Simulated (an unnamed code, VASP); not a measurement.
# SiTe2 in two plane-wave programs

Aim: how closely do two programs agree when they are given the same cell, functional and k mesh? The cell is taken from a series of runs on this material, whose earlier steps may have relaxed, scaled, displaced or heated it; both programs get it as it stands.

Calculated with the unnamed code; plane waves, with VASP 6.6.1 beside it; PBE.

### Step 1. Set-up

The cell holds 3 atoms: 1 Si and 2 Te. Cell: a = 3.614 Å, b = 3.614 Å, c = 31.000 Å, α = 90.0°, β = 90.0°, γ = 120.0°. Vacuum lies along c.

As a file:

```xyz
3
Lattice="3.6138 0.0000 0.0000 -1.8069 3.1297 0.0000 0.0000 0.0000 31.0000" Properties=species:S:1:pos:R:3
Si    0.0000    2.0864   10.0000
Te    1.8069    1.0432   11.8917
Te    1.8069    1.0432    8.1083
```

### Step 2. VASP: zone-centre phonons, PBE

Second derivatives magnify differences that forces hide, and they need a tight electronic threshold.

Lines of VASP's logs that name or quote its potential files are left out.

Contents of INCAR:

```
SYSTEM = SiTe2
PREC = Accurate
ENCUT = 500
EDIFF = 1E-08
NELM = 120
ISMEAR = 1
SIGMA = 0.2
LREAL = .FALSE.
ALGO = Normal
GGA = PE
NBANDS = 14
LORBIT = 11
LWAVE = .FALSE.
LCHARG = .FALSE.
ISIF = 2
IBRION = 8
LASPH = .TRUE.
GGA_COMPAT = .FALSE.
NELMDL = -8
KPAR = 2
```

Contents of POSCAR:

```
SiTe2
1.0
    3.6138216524      0.0000000000      0.0000000000
   -1.8069108262      3.1296613557      0.0000000000
    0.0000000000      0.0000000000     31.0000000000
Si Te
1 2
Direct
    0.3333333333      0.6666666667      0.3225806452
    0.6666666666      0.3333333334      0.3836030279
    0.6666666666      0.3333333334      0.2615582625
```

Contents of KPOINTS:

```
Automatic mesh
0
Gamma
15 15 1
0 0 0
```

PAW data sets: Si and Te (PBE family, release 64).

On the command line:

```bash
mpirun -np 2 vasp_std
```

Numbers of over 12 decimals in the logs are rounded to 6 here.

The program printed:

```text
[banner, memory and clock lines left out]
running    2 mpi-ranks, on    1 nodes
 distrk:  each k-point on    1 cores,    2 groups
 distr:  one band on    1 cores,    1 groups

 POSCAR found type information on POSCAR SiTe
 POSCAR found :  2 types and       3 ions
 LDA part: xc-table for (Slater+PW92), standard interpolation
 POSCAR, INCAR and KPOINTS ok, starting setup
 FFT: planning ... GRIDC
 FFT: planning ... GRID_SOFT
 FFT: planning ... GRID
 WAVECAR not read
 entering main loop
       N       E                     dE             d eps       ncg     rms          rms(c)
DAV:   1     0.101970982062E+03    0.10197E+03   -0.42894E+03   756   0.736E+02
DAV:   2    -0.906384074025E+00   -0.10288E+03   -0.94307E+02  1274   0.121E+02
DAV:   3    -0.106138201546E+02   -0.97074E+01   -0.95368E+01   990   0.464E+01
DAV:   4    -0.108916375429E+02   -0.27782E+00   -0.27718E+00  1020   0.982E+00
DAV:   5    -0.109013625884E+02   -0.97250E-02   -0.97246E-02  1194   0.196E+00
DAV:   6    -0.109014777530E+02   -0.11516E-03   -0.11516E-03  1074   0.184E-01
DAV:   7    -0.109014829619E+02   -0.52090E-05   -0.52090E-05  1218   0.354E-02
DAV:   8    -0.109014830590E+02   -0.97082E-07   -0.97112E-07  1134   0.372E-03    0.831E+00
DAV:   9    -0.108277552393E+02    0.73728E-01   -0.88889E-02   954   0.220E+00    0.460E+00
DAV:  10    -0.108169771991E+02    0.10778E-01   -0.45495E-02  1040   0.123E+00    0.617E-01
DAV:  11    -0.108167064921E+02    0.27071E-03   -0.38672E-03  1004   0.393E-01    0.295E-01
DAV:  12    -0.108164368572E+02    0.26963E-03   -0.53619E-04  1092   0.139E-01    0.104E-01
DAV:  13    -0.108163181647E+02    0.11869E-03   -0.12450E-04   984   0.627E-02    0.215E-02
DAV:  14    -0.108163282132E+02   -0.10049E-04   -0.27487E-05  1022   0.265E-02    0.191E-02
[...]
DAV:  21    -0.108166118613E+02   -0.40726E-05   -0.67021E-08   932   0.794E-04    0.119E-04
DAV:  22    -0.108166136832E+02   -0.18218E-05   -0.28930E-08   954   0.486E-04    0.268E-04
DAV:  23    -0.108166150584E+02   -0.13753E-05   -0.19579E-08   870   0.363E-04    0.843E-05
DAV:  24    -0.108166154863E+02   -0.42783E-06   -0.22222E-09   716   0.157E-04    0.536E-05
DAV:  25    -0.108166157466E+02   -0.26033E-06   -0.14600E-09   662   0.120E-04    0.397E-05
DAV:  26    -0.108166157620E+02   -0.15398E-07    0.47138E-10   738   0.381E-05    0.252E-05
DAV:  27    -0.108166157900E+02   -0.28003E-07    0.47517E-10   572   0.376E-05    0.108E-05
DAV:  28    -0.108166157932E+02   -0.31725E-08    0.59986E-10   648   0.147E-05
   1 F= -.10816616E+02 E0= -.10817153E+02  d E =0.161077E-02
 Linear response reoptimize wavefunctions to high precision
DAV:   1    -0.108166157935E+02   -0.32287E-09    0.61025E-10   672   0.627E-06
DAV:   2    -0.108166157935E+02   -0.31378E-10    0.61588E-10   630   0.295E-06
 Linear response DOF=           4
 Linear response progress:
  Degree of freedom:   1/  4
       N       E                     dE             d eps       ncg     rms          rms(c)
RMM:   1    -0.163025821620E-01   -0.16303E-01    0.51354E-03  7298   0.727E-01
RMM:   2    -0.147282976856E-01    0.15743E-02   -0.10247E-03  5027   0.177E-01    0.642E-02
RMM:   3    -0.147153684948E-01    0.12929E-04   -0.44204E-05  5014   0.414E-02    0.367E-02
RMM:   4    -0.147213034303E-01   -0.59349E-05   -0.14889E-05  5131   0.243E-02    0.436E-03
RMM:   5    -0.147147568679E-01    0.65466E-05   -0.82866E-07  5426   0.622E-03    0.172E-03
RMM:   6    -0.147100649646E-01    0.46919E-05   -0.76438E-08  5489   0.155E-03    0.532E-04
RMM:   7    -0.147103147129E-01   -0.24975E-06   -0.13627E-08  5556   0.553E-04    0.131E-04
RMM:   8    -0.147108682550E-01   -0.55354E-06   -0.16908E-08  5646   0.182E-04    0.311E-05
RMM:   9    -0.147107560587E-01    0.11220E-06    0.49146E-10  5661   0.647E-05    0.126E-05
RMM:  10    -0.147107147512E-01    0.41308E-07   -0.19037E-09  5844   0.194E-05    0.273E-06
RMM:  11    -0.147107199491E-01   -0.51979E-08   -0.20083E-09  5509   0.936E-06    0.648E-07
 first order change of Fermi-energy  -0.22148E-05
 force on displaced ion       1 direction 1 :  -2.206   0.000   0.000
 Linear response progress:
  Degree of freedom:   2/  4
       N       E                     dE             d eps       ncg     rms          rms(c)
RMM:   1    -0.343828961996E-01   -0.34383E-01    0.47946E-02  1882   0.932E-01
RMM:   2    -0.319384798580E-01    0.24444E-02   -0.22084E-03  1226   0.278E-01    0.159E-01
RMM:   3    -0.319719679711E-01   -0.33488E-04   -0.17003E-04  1231   0.747E-02    0.762E-02
RMM:   4    -0.320344037682E-01   -0.62436E-04   -0.38825E-05  1345   0.299E-02    0.297E-02
RMM:   5    -0.320058200031E-01    0.28584E-04   -0.22888E-05  1301   0.168E-02    0.105E-02
RMM:   6    -0.320149080953E-01   -0.90881E-05   -0.17172E-06  1307   0.812E-03    0.454E-03
RMM:   7    -0.320121793779E-01    0.27287E-05   -0.96628E-08  1336   0.215E-03    0.584E-04
RMM:   8    -0.320139520380E-01   -0.17727E-05   -0.84956E-08  1351   0.978E-04    0.264E-04
RMM:   9    -0.320143278495E-01   -0.37581E-06   -0.43800E-08  1370   0.451E-04    0.157E-04
RMM:  10    -0.320138165407E-01    0.51131E-06   -0.24128E-08  1321   0.405E-04    0.790E-05
RMM:  11    -0.320138326173E-01   -0.16077E-07   -0.12373E-08  1397   0.358E-04    0.527E-05
RMM:  12    -0.320138355414E-01   -0.29240E-08    0.32946E-08  1432   0.288E-04    0.290E-05
 first order change of Fermi-energy  -0.30043E-04
 force on displaced ion       1 direction 3 :   0.000  -0.000  -1.853
 Linear response progress:
  Degree of freedom:   3/  4
       N       E                     dE             d eps       ncg     rms          rms(c)
RMM:   1    -0.381606418882E-01   -0.38161E-01    0.28136E-02  7457   0.973E-01
RMM:   2    -0.377502446735E-01    0.41040E-03   -0.16829E-03  5117   0.256E-01    0.451E-02
RMM:   3    -0.377692379313E-01   -0.18993E-04   -0.10695E-04  5141   0.584E-02    0.341E-02
RMM:   4    -0.377680196475E-01    0.12183E-05   -0.11095E-05  5443   0.187E-02    0.197E-02
RMM:   5    -0.377724022127E-01   -0.43826E-05   -0.36091E-06  5231   0.114E-02    0.212E-03
RMM:   6    -0.377679879465E-01    0.44143E-05   -0.14335E-07  5626   0.287E-03    0.836E-04
RMM:   7    -0.377652251961E-01    0.27628E-05    0.79438E-08  5562   0.782E-04    0.360E-04
RMM:   8    -0.377647997555E-01    0.42544E-06   -0.14061E-07  5623   0.275E-04    0.208E-04
RMM:   9    -0.377650006416E-01   -0.20089E-06   -0.18028E-07  5730   0.122E-04    0.565E-05
RMM:  10    -0.377651724645E-01   -0.17182E-06   -0.17263E-08  5805   0.477E-05    0.123E-05
RMM:  11    -0.377651877454E-01   -0.15281E-07    0.13652E-08  5739   0.197E-05    0.314E-06
RMM:  12    -0.377651910288E-01   -0.32833E-08   -0.64387E-09  6019   0.722E-06    0.921E-07
 first order change of Fermi-energy   0.13874E-04
 force on displaced ion       2 direction 1 :  -1.093   0.002  -0.000
 Linear response progress:
  Degree of freedom:   4/  4
       N       E                     dE             d eps       ncg     rms          rms(c)
RMM:   1    -0.833256560742E-01   -0.83326E-01    0.56949E-02  1730   0.108E+00
RMM:   2    -0.824820796248E-01    0.84358E-03   -0.26706E-03  1233   0.308E-01    0.857E-02
RMM:   3    -0.824519367453E-01    0.30143E-04   -0.19850E-04  1261   0.821E-02    0.633E-02
RMM:   4    -0.824255503550E-01    0.26386E-04   -0.46878E-05  1316   0.343E-02    0.268E-02
RMM:   5    -0.824172798370E-01    0.82705E-05   -0.14720E-05  1333   0.172E-02    0.122E-02
RMM:   6    -0.824142124643E-01    0.30674E-05   -0.35000E-06  1307   0.723E-03    0.863E-03
RMM:   7    -0.824185675242E-01   -0.43551E-05   -0.39004E-07  1328   0.342E-03    0.132E-03
RMM:   8    -0.824182920109E-01    0.27551E-06   -0.34708E-08  1332   0.997E-04    0.658E-04
RMM:   9    -0.824193095627E-01   -0.10176E-05   -0.40919E-08  1381   0.668E-04    0.332E-04
RMM:  10    -0.824199477449E-01   -0.63818E-06   -0.99586E-09  1406   0.282E-04    0.206E-04
RMM:  11    -0.824219662836E-01   -0.20185E-05   -0.65842E-08  1358   0.673E-04    0.171E-04
RMM:  12    -0.824220021589E-01   -0.35875E-07    0.60739E-09  1429   0.135E-04    0.131E-04
RMM:  13    -0.824224568104E-01   -0.45465E-06    0.17627E-08  1404   0.246E-04    0.382E-05
RMM:  14    -0.824225856326E-01   -0.12882E-06    0.77578E-08  1486   0.126E-04    0.326E-05
RMM:  15    -0.824225677929E-01    0.17840E-07   -0.17337E-08  1461   0.134E-04    0.270E-05
RMM:  16    -0.824225968059E-01   -0.29013E-07   -0.85767E-08  1458   0.307E-05    0.129E-05
RMM:  17    -0.824226359015E-01   -0.39096E-07   -0.35965E-08  1451   0.396E-05    0.391E-06
RMM:  18    -0.824226410010E-01   -0.50995E-08   -0.34860E-08  1332   0.130E-05    0.285E-06
 first order change of Fermi-energy   0.62105E+00
 force on displaced ion       2 direction 3 :  -0.000  -0.000  -3.742
 Linear response finished
```

From OUTCAR (step 2):

```text
ion  position               nearest neighbor table
   1  0.333  0.667  0.323-   3 2.82   2 2.82   3 2.82   2 2.82   3 2.82   2 2.82
   2  0.667  0.333  0.384-   1 2.82   1 2.82   1 2.82
   3  0.667  0.333  0.262-   1 2.82   1 2.82   1 2.82

  LATTYP: Found a hexagonal cell.
 ALAT       =     3.6138216524
 C/A-ratio  =     8.5781765072

 Subroutine GETGRP returns: Found 12 space group operations
 (whereof  6 operations were pure point group operations)

The static configuration has the point symmetry C_3v.
 The point group associated with its full space group is D_3h.

 Found     27 irreducible k-points:

   k-points           NKPTS =     27   k-points in BZ     NKDIM =     27   number of bands    NBANDS=     14

   dimension x,y,z NGX =    28 NGY =   28 NGZ =  240
   dimension x,y,z NGXF=    56 NGYF=   56 NGZF=  480

   ENCUT  =  500.0 eV  36.75 Ry    6.06 a.u.   6.59  6.59 56.52*2*pi/ulx,y,z

   NELECT =      16.0000    total number of electrons

 k-points in reciprocal lattice and weights: Automatic mesh
   0.00000000  0.00000000  0.00000000       0.004
   0.06666667  0.00000000  0.00000000       0.027
   0.13333333  0.00000000  0.00000000       0.027
   0.20000000  0.00000000  0.00000000       0.027
   0.26666667  0.00000000  0.00000000       0.027
   0.33333333  0.00000000  0.00000000       0.027
   0.40000000  0.00000000  0.00000000       0.027
   0.46666667  0.00000000  0.00000000       0.027
   0.06666667  0.06666667  0.00000000       0.027
[...]
0.33333333  0.26666667  0.00000000       0.053
   0.33333333  0.33333333  0.00000000       0.009

 average (electrostatic) potential at core
       1 -92.1674       2 -96.7279       3 -96.7279

  Total       -0.5386914     -0.5386914      0.0202637      0.0000000      0.0000000      0.0000000
  in kB       -2.4616418     -2.4616418      0.0925985      0.0000000      0.0000000      0.0000000
  external PRESSURE =      -1.6102283 kB  Pullay stress =       0.0000000 kB

  energy-cutoff  :      500.00
  volume of cell :      350.61
      direct lattice vectors                 reciprocal lattice vectors
     3.613821652  0.000000000  0.000000000     0.276715371  0.159761694  0.000000000
    -1.806910826  3.129661356  0.000000000     0.000000000  0.319523388  0.000000000
     0.000000000  0.000000000 31.000000000     0.000000000  0.000000000  0.032258065

 POSITION                                       TOTAL-FORCE (eV/Angst)
 -----------------------------------------------------------------------------------
     -0.00000      2.08644     10.00000        -0.000000      0.000000     -0.000000
      1.80691      1.04322     11.89169         0.000000     -0.000000      0.006684
      1.80691      1.04322      8.10831        -0.000000     -0.000000     -0.006684
 -----------------------------------------------------------------------------------
    total drift:                                0.000000     -0.000000      0.000001

 Eigenvectors and eigenvalues of the dynamical matrix
 ----------------------------------------------------

   1 f  =    4.617486 THz    29.012518 2PiTHz  154.022742 cm-1    19.096378 meV
             X         Y         Z           dx          dy          dz
     -0.000000  2.086441 10.000000     0.948984    0.000002    0.000000
      1.806911  1.043220 11.891694    -0.222968   -0.000001   -0.000000
      1.806911  1.043220  8.108306    -0.222968   -0.000001    0.000000

   2 f  =    4.617486 THz    29.012518 2PiTHz  154.022742 cm-1    19.096378 meV
             X         Y         Z           dx          dy          dz
     -0.000000  2.086441 10.000000     0.000002   -0.948984    0.000000
      1.806911  1.043220 11.891694    -0.000001    0.222968    0.000000
      1.806911  1.043220  8.108306    -0.000001    0.222968   -0.000000

   3 f  =    4.231350 THz    26.586355 2PiTHz  141.142638 cm-1    17.499449 meV
             X         Y         Z           dx          dy          dz
     -0.000000  2.086441 10.000000     0.000000   -0.000000   -0.949119
      1.806911  1.043220 11.891694    -0.000000    0.000000    0.222680
      1.806911  1.043220  8.108306    -0.000000   -0.000000    0.222680

   4 f  =    3.543886 THz    22.266893 2PiTHz  118.211318 cm-1    14.656329 meV
             X         Y         Z           dx          dy          dz
     -0.000000  2.086441 10.000000     0.000000   -0.000000    0.000000
      1.806911  1.043220 11.891694    -0.000000    0.000000    0.707107
      1.806911  1.043220  8.108306    -0.000000   -0.000000   -0.707107

   5 f  =    1.437480 THz     9.031954 2PiTHz   47.949178 cm-1     5.944938 meV
             X         Y         Z           dx          dy          dz
     -0.000000  2.086441 10.000000     0.000000   -0.000000    0.000000
      1.806911  1.043220 11.891694     0.707107    0.000047   -0.000000
      1.806911  1.043220  8.108306    -0.707107   -0.000047    0.000000

   6 f  =    1.437480 THz     9.031954 2PiTHz   47.949178 cm-1     5.944938 meV
             X         Y         Z           dx          dy          dz
     -0.000000  2.086441 10.000000    -0.000000    0.000000    0.000000
      1.806911  1.043220 11.891694    -0.000047    0.707107   -0.000000
      1.806911  1.043220  8.108306     0.000047   -0.707107    0.000000

   7 f/i=    0.000229 THz     0.001436 2PiTHz    0.007624 cm-1     0.000945 meV
             X         Y         Z           dx          dy          dz
     -0.000000  2.086441 10.000000    -0.000000   -0.000000    0.314917
      1.806911  1.043220 11.891694    -0.000000   -0.000000    0.671129
      1.806911  1.043220  8.108306    -0.000000   -0.000000    0.671129

   8 f/i=    0.002230 THz     0.014012 2PiTHz    0.074390 cm-1     0.009223 meV
             X         Y         Z           dx          dy          dz
     -0.000000  2.086441 10.000000    -0.225157    0.220757    0.000000
      1.806911  1.043220 11.891694    -0.479150    0.469788    0.000000
      1.806911  1.043220  8.108306    -0.479150    0.469788    0.000000

   9 f/i=    0.002230 THz     0.014012 2PiTHz    0.074390 cm-1     0.009223 meV
             X         Y         Z           dx          dy          dz
     -0.000000  2.086441 10.000000     0.220757    0.225157    0.000000
      1.806911  1.043220 11.891694     0.469788    0.479150    0.000000
      1.806911  1.043220  8.108306     0.469788    0.479150    0.000000

 ELASTIC MODULI CONTR FROM IONIC RELAXATION (kBar)
 Direction    XX          YY          ZZ          XY          YZ          ZX
 --------------------------------------------------------------------------------
 XX         -28.4064     -3.5221    -58.4595      0.0000     -0.0000     -0.0000
 YY          -3.5221    -28.4064    -58.4595     -0.0000     -0.0000      0.0000
 ZZ         -58.4595    -58.4595   -214.0729      0.0000     -0.0000      0.0000
 XY           0.0000     -0.0000      0.0000    -12.4421     -0.0000     -0.0000
 YZ          -0.0000     -0.0000     -0.0000     -0.0000     -0.0642     -0.0000
 ZX          -0.0000      0.0000      0.0000     -0.0000     -0.0000    -72.3517
 --------------------------------------------------------------------------------
```

[end of part 1 of 2]

[Lines on the potential files, build, host, timing and source positions are cut from VASP's logs without a mark.]

[Logs are printed without paths, hosts, clocks, repeated set-up lines and the standing remarks that a program may print on its own settings, such as how far it seeks lower states.]

[Hosts, paths, dates, database ids (printed as entryN), source tags and the programs' standing remarks are cut or masked in the printed files.]

[VASP runs that did not converge can be left out without a line of their own.]
